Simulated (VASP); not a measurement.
All values below come from PW91 GGA, VASP's PBE PAW potentials (set 64) (plane waves; VASP).

Input for VASP

POSCAR:
```
CuAu
1
    2.8458526234     0.0000000000     0.0000000000
   -0.0000000000     2.8458526234     0.0000000000
   -0.0000000000     0.0000000000     3.7284964312
Cu Au
1 1
Direct
  0.0000000000   1.0000000000   0.0000000000
  0.5000000000   0.5000000000   0.5000000000
```

### INCAR
```
! general
SYSTEM  = CuAu
PREC    = Accurate
ENCUT   = 520
LREAL   = .FALSE.
LASPH   = .TRUE.
ICHARG  = 11

! electronic loop
EDIFF   = 1E-7
NELM    = 100
ALGO    = Normal
LMAXMIX = 6

! smearing
ISMEAR  = 0
SIGMA   = 0.05

! functional
GGA     = 91

! output
LWAVE   = .FALSE.
LCHARG  = .FALSE.
LORBIT  = 11
```

KPOINTS:
```
k-points along high-symmetry lines
10
Line-mode
Reciprocal
  0.000000   0.000000   0.000000 ! GAMMA
  0.000000   0.500000   0.000000 ! X

  0.000000   0.500000   0.000000 ! X
  0.500000   0.500000   0.000000 ! M

  0.500000   0.500000   0.000000 ! M
  0.000000   0.000000   0.000000 ! GAMMA

  0.000000   0.000000   0.000000 ! GAMMA
  0.000000   0.000000   0.500000 ! Z

  0.000000   0.000000   0.500000 ! Z
  0.000000   0.500000   0.500000 ! R

  0.000000   0.500000   0.500000 ! R
  0.500000   0.500000   0.500000 ! A

  0.500000   0.500000   0.500000 ! A
  0.000000   0.000000   0.500000 ! Z

  0.000000   0.500000   0.000000 ! X
  0.000000   0.500000   0.500000 ! R

  0.500000   0.500000   0.000000 ! M
  0.500000   0.500000   0.500000 ! A
```

POTCAR, in this order: Cu Au (PBE.64 set). Program: vasp_std. Read from the step before: CHGCAR.

What VASP printed:

### OUTCAR
```
 ion  position               nearest neighbor table
   1  0.000  0.000  0.000-   2 2.74   2 2.74   2 2.74   2 2.74   2 2.74   2 2.74   2 2.74   2 2.74
  LATTYP: Found a simple tetragonal cell.
 ALAT       =     2.8458526234
 C/A-ratio  =     1.3101509195
 Subroutine PRICEL returns:
 Original cell was already a primitive cell.
 Subroutine GETGRP returns: Found 16 space group operations
The static configuration has the point symmetry D_4h.
The dynamic configuration has the point symmetry D_4h.
 Subroutine INISYM returns: Found 16 space group operations
   k-points           NKPTS =     90   k-points in BZ     NKDIM =     90   number of bands    NBANDS=     15
   number of dos      NEDOS =    301   number of ions     NIONS =      2
   total plane-waves  NPLWV =  16128
   dimension x,y,z NGX =    24 NGY =   24 NGZ =   28
   dimension x,y,z NGXF=    48 NGYF=   48 NGZF=   56
   ions per type =               1   1
   PREC   = accura    normal or accurate (medium, high low for compatibility)
   ISTART =      0    job   : 0-new  1-cont  2-samecut
   ICHARG =     11    charge: 1-file 2-atom 10-const
   ISPIN  =      1    spin polarized calculation?
   LNONCOLLINEAR =      F non collinear calculations
   LSORBIT =      F    spin-orbit coupling
   INIWAV =      1    electr: 0-lowe 1-rand  2-diag
   ENCUT  =  520.0 eV  38.22 Ry    6.18 a.u.   5.29  5.29  6.93*2*pi/ulx,y,z
   NELM   =    100;   NELMIN=  2; NELMDL= -5     # of ELM steps
   EDIFF  = 0.1E-06   stopping-criterion for ELM
   LREAL  =      F    real-space projection
   NLSPLINE    = F    spline interpolate recip. space projectors
   LMAXMIX     =    6 max onsite mixed and CHGCAR
   VOSKOWN=      0    Vosko Wilk Nusair interpolation
   EDIFFG = 0.1E-05   stopping-criterion for IOM
   NSW    =      0    number of steps for IOM
   NBLOCK =      1;   KBLOCK =      1    inner block; outer block
   IBRION =     -1    ionic relax: 0-MD 1-quasi-New 2-CG
   NFREE  =      0    steps in history (QN), initial steepest desc. (CG)
   ISIF   =      2    stress and relaxation
   ISYM   =      2    0-nonsym 1-usesym 2-fastsym
   TEIN   =    0.0    initial temperature
   TEBEG  =    0.0;   TEEND  =   0.0 temperature during run
   SMASS  =  -3.00    Nose mass-parameter (am)
   PSTRESS=    0.0 pullay stress
   NELECT =      22.0000    total number of electrons
   EFERMI =   0.00;   METHOD = LEGACY
   ISMEAR =     0;   SIGMA  =   0.05  broadening in eV -4-tet -1-fermi 0-gaus
   IALGO  =     38    algorithm
   LDIAG  =      T    sub-space diagonalisation (order eigenvalues)
   IMIX   =      4    mixing-type and parameters
     AMIX     =   0.40;   BMIX     =  1.00
     AMIX_MAG =   1.60;   BMIX_MAG =  1.00
     AMIN     =   0.10
   GGA     = 91    functional components
   VOSKOWN =     0    Vosko Wilk Nusair interpolation
   LHFCALC =     F    Hartree Fock is set to
   LHFONE  =     F    Hartree Fock one center treatment
   AEXX    =    0.0000 exact exchange contribution
   IVDW    =     0    specifies the selected vdW correction
   LEPSILON=     F    determine dielectric tensor
   LRPA    =     F    only Hartree local field effects (RPA)
  energy-cutoff  :      520.00
  volume of cell :       30.20
      direct lattice vectors                 reciprocal lattice vectors
     2.845852623  0.000000000  0.000000000     0.351388541  0.000000000  0.000000000
     0.000000000  2.845852623  0.000000000     0.000000000  0.351388541  0.000000000
     0.000000000  0.000000000  3.728496431     0.000000000  0.000000000  0.268204628
 k-point     1 :   0.0000 0.0000 0.0000  plane waves:     821
 k-point     2 :   0.0000 0.0556 0.0000  plane waves:     825
 k-point     3 :   0.0000 0.1111 0.0000  plane waves:     805
 k-point     4 :   0.0000 0.1667 0.0000  plane waves:     805
 k-point     5 :   0.0000 0.2222 0.0000  plane waves:     807
 k-point     6 :   0.0000 0.2778 0.0000  plane waves:     813
 k-point     7 :   0.0000 0.3333 0.0000  plane waves:     806
 k-point     8 :   0.0000 0.3889 0.0000  plane waves:     816
 k-point     9 :   0.0000 0.4444 0.0000  plane waves:     820
 k-point    10 :   0.0000 0.5000 0.0000  plane waves:     822
...
```

File OSZICAR:
```
       N       E                     dE             d eps       ncg     rms          rms(c)
DAV:   1     0.132697104885E+03    0.13270E+03   -0.11559E+04  2819   0.211E+03
DAV:   2    -0.151120935449E+01   -0.13421E+03   -0.12621E+03  2770   0.333E+02
DAV:   3    -0.618468862208E+01   -0.46735E+01   -0.45895E+01  3416   0.714E+01
DAV:   4    -0.623689659377E+01   -0.52208E-01   -0.52173E-01  3284   0.652E+00
DAV:   5    -0.623866646053E+01   -0.17699E-02   -0.17698E-02  4085   0.127E+00
DAV:   6    -0.623870009516E+01   -0.33635E-04   -0.33634E-04  3445   0.106E-01
DAV:   7    -0.623870043204E+01   -0.33689E-06   -0.33767E-06  3993   0.121E-02
DAV:   8    -0.623870043410E+01   -0.20532E-08   -0.14025E-08  2514   0.972E-04
   1 F= -.62387004E+01 E0= -.62377832E+01  d E =-.183455E-02
```

### OUTCAR
```
 val. band max:        7.9140951947   @ k =   0.0000   0.5000   0.2222

 cond. band min:       7.9469188785   @ k =   0.0000   0.5000   0.1667



 k-point     1 :       0.0000    0.0000    0.0000
  band No.  band energies     occupation
      1      -1.2281      2.00000
      2       1.8376      2.00000
      3       2.0030      2.00000
      4       4.2467      2.00000
      5       4.2467      2.00000
      6       5.2409      2.00000
      7       5.4696      2.00000
      8       6.1076      2.00000
      9       6.5247      2.00000
     10       6.7327      2.00000
     11       6.7327      2.00000
     12      10.3587      0.00000
     13      15.9182      0.00000
     14      18.0519      0.00000
     15      18.0519      0.00000

 k-point     2 :       0.0000    0.0556    0.0000
  band No.  band energies     occupation
      1      -1.1580      2.00000
      2       1.8743      2.00000
      3       2.0402      2.00000
      4       4.2048      2.00000
      5       4.2624      2.00000
      6       5.2108      2.00000
      7       5.4809      2.00000
      8       6.1046      2.00000
      9       6.4962      2.00000
     10       6.6276      2.00000
     11       6.7188      2.00000
     12      10.5587      0.00000
     13      15.8405      0.00000
     14      17.6367      0.00000
     15      18.1706      0.00000

 k-point     3 :       0.0000    0.1111    0.0000
  band No.  band energies     occupation
      1      -0.9513      2.00000
      2       1.9652      2.00000
      3       2.1668      2.00000
      4       4.0823      2.00000
      5       4.3090      2.00000
      6       5.1232      2.00000
      7       5.5102      2.00000
      8       6.0993      2.00000
      9       6.3787      2.00000
     10       6.4189      2.00000
     11       6.6776      2.00000
     12      11.0915      0.00000
     13      15.4371      0.00000
     14      16.8970      0.00000
     15      18.5173      0.00000

...
```

The density is held fixed in this step, so its total energy and stress have no physical meaning. Unless said otherwise, spin-orbit coupling is left out, though it shifts the bands of the heavy elements here.

The compound is CuAu in the L1_0 structure. It was relaxed first. It is a metal: the "val. band max" and "cond. band min" that VASP prints are only the sampled levels on either side of this run's Fermi level, and the space between them is no band gap. That Fermi level and the occupations come from the k-points along the lines alone, so the Fermi level for a band plot should be taken from the self-consistent run on a full mesh.
